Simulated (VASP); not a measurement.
## VASP 6.6.1 run: BaBr₂

INCAR

```
LASPH = .TRUE.
LREAL = .FALSE.
IBRION = -1
ISIF = 2
LCHARG = .FALSE.
ALGO = Normal
NSW = 0
ISMEAR = -1
NBANDS = 19
PREC = Low
ENCUT = 520
GGA = PE
SIGMA = 0.02
NELM = 51
LWAVE = .FALSE.
EDIFF = 1E-7
```

KPOINTS

```
KPOINTS created by Atomic Simulation Environment
0
Gamma
6 6 6
0 0 0
```

POSCAR

```
Ba Br
 1.0000000000000000
     2.3368638466051839    1.3491889708174432    6.4408168103833336
    -2.3368638466051839    1.3491889708174432    6.4408168103833336
     0.0000000000000000   -2.6983779418735780    6.4408168103333336
 Ba  Br
   1   2
Cartesian
 -0.0000000000000000 -0.0000000000001203  0.0097401786341342
 -0.0000000000000000 -0.0000000001018534  8.2451697506125541
  0.0000000000000000 -0.0000000000571543  4.6267236921307280
```

The recommended PBE PAW datasets give the neutral cell 24 valence electrons.

Command

```
mpirun -np 1 vasp_std
```

OSZICAR

```
N       E                     dE             d eps       ncg     rms          rms(c)
DAV:   1     0.160208126124E+03    0.16021E+03   -0.10019E+04  1216   0.106E+03
DAV:   2     0.101470289780E+01   -0.15919E+03   -0.15503E+03  1624   0.193E+02
DAV:   3    -0.112930656031E+02   -0.12308E+02   -0.12264E+02  1482   0.602E+01
DAV:   4    -0.115748652207E+02   -0.28180E+00   -0.28151E+00  1837   0.855E+00
DAV:   5    -0.115766393379E+02   -0.17741E-02   -0.17740E-02  1499   0.665E-01    0.435E+00
DAV:   6    -0.113038282810E+02    0.27281E+00   -0.46237E-01  1422   0.300E+00    0.261E+00
DAV:   7    -0.112890609269E+02    0.14767E-01   -0.29371E-01  1549   0.265E+00    0.900E-01
DAV:   8    -0.113060692736E+02   -0.17008E-01   -0.26593E-02  1276   0.106E+00    0.213E-01
DAV:   9    -0.113091859099E+02   -0.31166E-02   -0.24623E-03  1375   0.322E-01    0.852E-02
DAV:  10    -0.113102357686E+02   -0.10499E-02   -0.78628E-04  1255   0.160E-01    0.304E-02
DAV:  11    -0.113104367918E+02   -0.20102E-03   -0.21365E-04  1339   0.769E-02    0.215E-02
DAV:  12    -0.113104451240E+02   -0.83322E-05   -0.84908E-06  1600   0.175E-02    0.116E-02
DAV:  13    -0.113104492992E+02   -0.41752E-05   -0.11263E-05  1303   0.168E-02    0.226E-03
DAV:  14    -0.113104496794E+02   -0.38020E-06   -0.71181E-07  1464   0.480E-03    0.149E-03
DAV:  15    -0.113104498861E+02   -0.20675E-06   -0.16329E-07  1311   0.263E-03    0.523E-04
DAV:  16    -0.113104498995E+02   -0.13405E-07   -0.21136E-08  1157   0.796E-04
   1 F= -.11310450E+02 E0= -.11310450E+02  d E =-.871378E-11
```

From OUTCAR

```
k-points           NKPTS =     32   k-points in BZ     NKDIM =     32   number of bands    NBANDS=     19

   NELECT =      24.0000    total number of electrons

   dimension x,y,z NGX =    40 NGY =   40 NGZ =   40
   dimension x,y,z NGXF=    40 NGYF=   40 NGZF=   40

  energy-cutoff  :      520.00
  volume of cell :      121.84
      direct lattice vectors                 reciprocal lattice vectors
     2.336863847  1.349188971  6.440816810     0.213961973  0.123531003  0.051753270
    -2.336863847  1.349188971  6.440816810    -0.213961973  0.123531003  0.051753270
     0.000000000 -2.698377942  6.440816810     0.000000000 -0.247062006  0.051753270

 k-points in reciprocal lattice and weights: KPOINTS created by Atomic Simulation Env
   0.00000000  0.00000000  0.00000000       0.005
   0.16666667 -0.00000000  0.00000000       0.028
   0.33333333  0.00000000  0.00000000       0.028
   0.50000000  0.00000000  0.00000000       0.014
   0.16666667  0.16666667  0.00000000       0.028
   0.33333333  0.16666667  0.00000000       0.056
   0.50000000  0.16666667  0.00000000       0.056
  -0.33333333  0.16666667  0.00000000       0.056
   ...

 E-fermi :   0.0819

 k-point     1 :       0.0000    0.0000    0.0000
  band No.  band energies     occupation
      1     -26.8347      2.00000
      2     -13.6315      2.00000
      3     -13.6066      2.00000
      4     -11.9695      2.00000
      5     -11.9695      2.00000
      6     -11.5297      2.00000
      7      -2.8405      2.00000
      8      -1.5571      2.00000
      9      -1.5571      2.00000
     10      -1.5354      2.00000
     11      -1.5354      2.00000
     12      -0.3168      2.00000
     13       3.2417      0.00000
     14       4.7025      0.00000
     15       4.8575      0.00000
     16       4.8575      0.00000
     17       5.2235      0.00000
     18       5.2235      0.00000
     19       6.6841      0.00000

 k-point     2 :       0.1667   -0.0000    0.0000
  band No.  band energies     occupation
      1     -26.8296      2.00000
      2     -13.6952      2.00000
      3     -13.5566      2.00000
      4     -11.9882      2.00000
      5     -11.9111      2.00000
      6     -11.6241      2.00000
      7      -2.7090      2.00000
      8      -1.8259      2.00000
      9      -1.6538      2.00000
     10      -1.5142      2.00000
     11      -1.4558      2.00000
     12      -0.4379      2.00000
     13       3.7137      0.00000
     14       4.2749      0.00000
     15       5.0426      0.00000
     16       5.0806      0.00000
     17       5.3705      0.00000
     18       5.4969      0.00000
     19       7.4425      0.00000

 k-point     3 :       0.3333    0.0000    0.0000
  band No.  band energies     occupation
      1     -26.8195      2.00000
      2     -13.8234      2.00000
      3     -13.4282      2.00000
      4     -12.0250      2.00000
      5     -11.8340      2.00000
      6     -11.7960      2.00000
      7      -2.5533      2.00000
      8      -2.1489      2.00000
      9      -1.8305      2.00000
     10      -1.5152      2.00000
     11      -1.3004      2.00000
     12      -0.6157      2.00000
     13       3.4669      0.00000
     14       5.0225      0.00000
     15       5.4677      0.00000
     16       5.6470      0.00000
     17       5.9634      0.00000
     18       6.0665      0.00000
     19       7.9101      0.00000

 ...

  Total        0.7269008      0.7269008      0.9195088      0.0000000     -0.0000000      0.0000000
  in kB        9.5584465      9.5584465     12.0911634      0.0000000     -0.0000000      0.0000000
  external PRESSURE =      10.4026855 kB  Pullay stress =       0.0000000 kB

 POSITION                                       TOTAL-FORCE (eV/Angst)
 -----------------------------------------------------------------------------------
      0.00000     -0.00000      0.00974         0.000000      0.000000     -0.009637
      0.00000     -0.00000      8.24517         0.000000     -0.000000      0.035105
      0.00000     -0.00000      4.62672         0.000000      0.000000     -0.025468
 -----------------------------------------------------------------------------------
    total drift:                                0.000000     -0.000008     -0.002360

  FREE ENERGIE OF THE ION-ELECTRON SYSTEM (eV)
  ---------------------------------------------------
  free  energy   TOTEN  =       -11.3104498995 eV

  energy  without entropy=      -11.3104498995  energy(sigma->0) =      -11.31044990
```

It converged. Results: gap between bands v and c on the k mesh 3.56 eV; least direct gap on the k mesh 3.56 eV; pressure 1.0 GPa; largest force 0.04 eV/Å. Band v is the last that the valence electrons fill when counted band by band, and c is the next.

On sound settings PBE gives a gap of 3.56 eV on its mesh and a pressure of 1.0 GPa for the intended cell.

The run took about 30 s on one core of a shared host (Intel Xeon 6975P-C) and held 0.2 GiB at most.
